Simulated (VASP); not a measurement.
Level of theory: PBE GGA, VASP's PBE PAW potentials (set 64) (plane waves; VASP).

VASP input:

INCAR:
```
ALGO = Normal
EDIFF = 1E-6
ENCUT = 210
GGA = PE
ISIF = 2
ISMEAR = 0
LASPH = .TRUE.
LCHARG = .FALSE.
LMAXMIX = 4
LREAL = .FALSE.
LWAVE = .FALSE.
NELM = 100
PREC = Accurate
SIGMA = 0.01
SYSTEM = GeSe
```

**KPOINTS**
```
Automatic mesh
0
Gamma
2 4 3
0 0 0
```

**POSCAR**
```
GeSe
1
   11.3359480000     0.0000000000     0.0000000000
    0.0000000000     3.8140790000     0.0000000000
    0.0000000000     0.0000000000     4.6974770000
Ge Se
4 4
Direct
  0.1291000000   0.2500000000   0.1190000000
  0.8709000000   0.7500000000   0.8810000000
  0.3709000000   0.7500000000   0.6190000000
  0.6291000000   0.2500000000   0.3810000000
  0.8492800000   0.2500000000   0.5154700000
  0.1507200000   0.7500000000   0.4845300000
  0.6507200000   0.7500000000   0.0154700000
  0.3492800000   0.2500000000   0.9845300000
```

POTCAR, in this order: Ge_d Se (PBE.64 set). Program: vasp_std.

Output

### OUTCAR
```
 ion  position               nearest neighbor table
   1  0.129  0.250  0.119-   8 2.57   6 2.58   6 2.58
   2  0.871  0.750  0.881-   7 2.57   5 2.58   5 2.58
   3  0.371  0.750  0.619-   6 2.57   8 2.58   8 2.58
   4  0.629  0.250  0.381-   5 2.57   7 2.58   7 2.58
   5  0.849  0.250  0.515-   4 2.57   2 2.58   2 2.58
   6  0.151  0.750  0.485-   3 2.57   1 2.58   1 2.58
   7  0.651  0.750  0.015-   2 2.57   4 2.58   4 2.58
   8  0.349  0.250  0.985-   1 2.57   3 2.58   3 2.58
  LATTYP: Found a simple orthorhombic cell.
 ALAT       =     3.8140790000
 B/A-ratio  =     1.2316150242
 C/A-ratio  =     2.9721324598
 Subroutine PRICEL returns:
 Original cell was already a primitive cell.
 Subroutine GETGRP returns: Found  8 space group operations
The static configuration has the point symmetry S_2 .
 The point group associated with its full space group is D_2h.
The dynamic configuration has the point symmetry S_2 .
 Subroutine INISYM returns: Found  8 space group operations
 Subroutine IBZKPT returns following result:
 Found     12 irreducible k-points:

 Following reciprocal coordinates:
            Coordinates               Weight
  0.000000  0.000000  0.000000      1.000000
  0.500000  0.000000  0.000000      1.000000
  0.000000  0.250000  0.000000      2.000000
  0.500000  0.250000  0.000000      2.000000
  0.000000  0.500000  0.000000      1.000000
  0.500000  0.500000  0.000000      1.000000
  0.000000  0.000000  0.333333      2.000000
  0.500000  0.000000  0.333333      2.000000
  0.000000  0.250000  0.333333      4.000000
  0.500000  0.250000  0.333333      4.000000
  0.000000  0.500000  0.333333      2.000000
  0.500000  0.500000  0.333333      2.000000
   k-points           NKPTS =     12   k-points in BZ     NKDIM =     12   number of bands    NBANDS=     48
   number of dos      NEDOS =    301   number of ions     NIONS =      8
   total plane-waves  NPLWV =  23328
   dimension x,y,z NGX =    54 NGY =   18 NGZ =   24
   dimension x,y,z NGXF=   108 NGYF=   36 NGZF=   48
   ions per type =               4   4
   PREC   = accura    normal or accurate (medium, high low for compatibility)
   ISTART =      0    job   : 0-new  1-cont  2-samecut
   ICHARG =      2    charge: 1-file 2-atom 10-const
   ISPIN  =      1    spin polarized calculation?
   LNONCOLLINEAR =      F non collinear calculations
   LSORBIT =      F    spin-orbit coupling
   INIWAV =      1    electr: 0-lowe 1-rand  2-diag
   ENCUT  =  210.0 eV  15.43 Ry    3.93 a.u.  13.39  4.51  5.55*2*pi/ulx,y,z
   NELM   =    100;   NELMIN=  2; NELMDL= -5     # of ELM steps
   EDIFF  = 0.1E-05   stopping-criterion for ELM
   LREAL  =      F    real-space projection
   NLSPLINE    = F    spline interpolate recip. space projectors
   LMAXMIX     =    4 max onsite mixed and CHGCAR
   VOSKOWN=      0    Vosko Wilk Nusair interpolation
   EDIFFG = 0.1E-04   stopping-criterion for IOM
   NSW    =      0    number of steps for IOM
   NBLOCK =      1;   KBLOCK =      1    inner block; outer block
   IBRION =     -1    ionic relax: 0-MD 1-quasi-New 2-CG
   NFREE  =      0    steps in history (QN), initial steepest desc. (CG)
   ISIF   =      2    stress and relaxation
   ISYM   =      2    0-nonsym 1-usesym 2-fastsym
   TEIN   =    0.0    initial temperature
   TEBEG  =    0.0;   TEEND  =   0.0 temperature during run
   SMASS  =  -3.00    Nose mass-parameter (am)
   PSTRESS=    0.0 pullay stress
   NELECT =      80.0000    total number of electrons
   EFERMI =   0.00;   METHOD = LEGACY
   ISMEAR =     0;   SIGMA  =   0.01  broadening in eV -4-tet -1-fermi 0-gaus
   IALGO  =     38    algorithm
   LDIAG  =      T    sub-space diagonalisation (order eigenvalues)
   IMIX   =      4    mixing-type and parameters
     AMIX     =   0.40;   BMIX     =  1.00
...
```

File OSZICAR:
```
       N       E                     dE             d eps       ncg     rms          rms(c)
DAV:   1     0.581748849666E+03    0.58175E+03   -0.24531E+04  1328   0.149E+03
DAV:   2     0.471907534054E+02   -0.53456E+03   -0.51459E+03  1184   0.452E+02
DAV:   3    -0.277758227445E+02   -0.74967E+02   -0.72644E+02  1368   0.124E+02
DAV:   4    -0.305034426630E+02   -0.27276E+01   -0.27069E+01  1344   0.255E+01
DAV:   5    -0.305572211604E+02   -0.53778E-01   -0.53760E-01  1280   0.317E+00    0.712E+00
DAV:   6    -0.298814564315E+02    0.67576E+00   -0.16714E+00  1512   0.917E+00    0.443E+00
DAV:   7    -0.298677467561E+02    0.13710E-01   -0.49709E-01  1256   0.417E+00    0.140E+00
DAV:   8    -0.298674862085E+02    0.26055E-03   -0.47767E-02  1472   0.134E+00    0.290E-01
DAV:   9    -0.298679436669E+02   -0.45746E-03   -0.54688E-03  1264   0.329E-01    0.955E-02
DAV:  10    -0.298680837659E+02   -0.14010E-03   -0.10694E-03  1392   0.195E-01    0.366E-02
DAV:  11    -0.298680985684E+02   -0.14803E-04   -0.92627E-05  1312   0.524E-02    0.203E-02
DAV:  12    -0.298681059535E+02   -0.73851E-05   -0.22152E-05  1296   0.296E-02    0.566E-03
DAV:  13    -0.298681071768E+02   -0.12233E-05   -0.57463E-06  1240   0.169E-02    0.225E-03
DAV:  14    -0.298681071015E+02    0.75324E-07   -0.38986E-07   672   0.331E-03
   1 F= -.29868107E+02 E0= -.29868107E+02  d E =-.155070E-51
```

OUTCAR:
```
------------------------ aborting loop because EDIFF is reached ----------------------------------------
  FORCE on cell =-STRESS in cart. coord.  units (eV):
  Direction    XX          YY          ZZ          XY          YZ          ZX
  --------------------------------------------------------------------------------------
  Total      -55.1850452    -54.6756470    -55.3703069      0.0000000      0.0000000      0.0000000
  in kB     -435.3311993   -431.3127748   -436.7926499      0.0000000      0.0000000      0.0000000
  external PRESSURE =    -434.4788747 kB  Pullay stress =       0.0000000 kB
  volume of cell :      203.10
      direct lattice vectors                 reciprocal lattice vectors
    11.335948000  0.000000000  0.000000000     0.088214942  0.000000000  0.000000000
     0.000000000  3.814079000  0.000000000     0.000000000  0.262186494  0.000000000
     0.000000000  0.000000000  4.697477000     0.000000000  0.000000000  0.212880233
  FREE ENERGIE OF THE ION-ELECTRON SYSTEM (eV)
  ---------------------------------------------------
  free  energy   TOTEN  =       -29.8681071015 eV

  energy  without entropy=      -29.8681071015  energy(sigma->0) =      -29.86810710
```
(Selected blocks of OUTCAR.)

OUTCAR:
```
 val. band max:        3.4460804080   @ k =   0.0000   0.0000   0.0000

 cond. band min:       4.3449006315   @ k =   0.0000   0.0000   0.0000


 Fermi energy:         3.5514085284

 k-point     1 :       0.0000    0.0000    0.0000
  band No.  band energies     occupation
      1     -21.9484      2.00000
      2     -21.9470      2.00000
      3     -21.9102      2.00000
      4     -21.8869      2.00000
      5     -21.8815      2.00000
      6     -21.8751      2.00000
      7     -21.8702      2.00000
      8     -21.8575      2.00000
      9     -21.8575      2.00000
     10     -21.8505      2.00000
     11     -21.8491      2.00000
     12     -21.8383      2.00000
     13     -21.8202      2.00000
     14     -21.8172      2.00000
     15     -21.8155      2.00000
     16     -21.8056      2.00000
     17     -21.8053      2.00000
     18     -21.7919      2.00000
     19     -21.7861      2.00000
     20     -21.7825      2.00000
     21     -10.7520      2.00000
     22     -10.5230      2.00000
     23      -9.4656      2.00000
     24      -9.1197      2.00000
     25      -4.6625      2.00000
     26      -4.2628      2.00000
     27      -2.4798      2.00000
     28      -2.1561      2.00000
     29      -1.4994      2.00000
     30      -0.2559      2.00000
     31      -0.2020      2.00000
     32       0.1613      2.00000
     33       0.5181      2.00000
     34       0.7899      2.00000
     35       1.6313      2.00000
     36       1.7361      2.00000
     37       2.1339      2.00000
     38       2.4970      2.00000
     39       2.6384      2.00000
     40       3.4461      2.00000
     41       4.3449      0.00000
     42       5.7858      0.00000
     43       5.9550      0.00000
     44       5.9899      0.00000
     45       6.3225      0.00000
     46       6.3530      0.00000
     47       6.9175      0.00000
     48       7.3546      0.00000

 k-point     2 :       0.5000    0.0000    0.0000
  band No.  band energies     occupation
...
```

At this cut-off the stress carries a Pulay error, which pulls relaxed volumes low.

The structure comes from a computed database's GeSe entry; how it stands against other phases isn't given here. The cell was not relaxed at this level. The k-mesh is coarse (spacing up to 0.45 per Å, 2π included), so the numbers may not be converged in it. The run is one of a series of settings (ENCUT = 210 against the base run), some of them coarse on purpose.
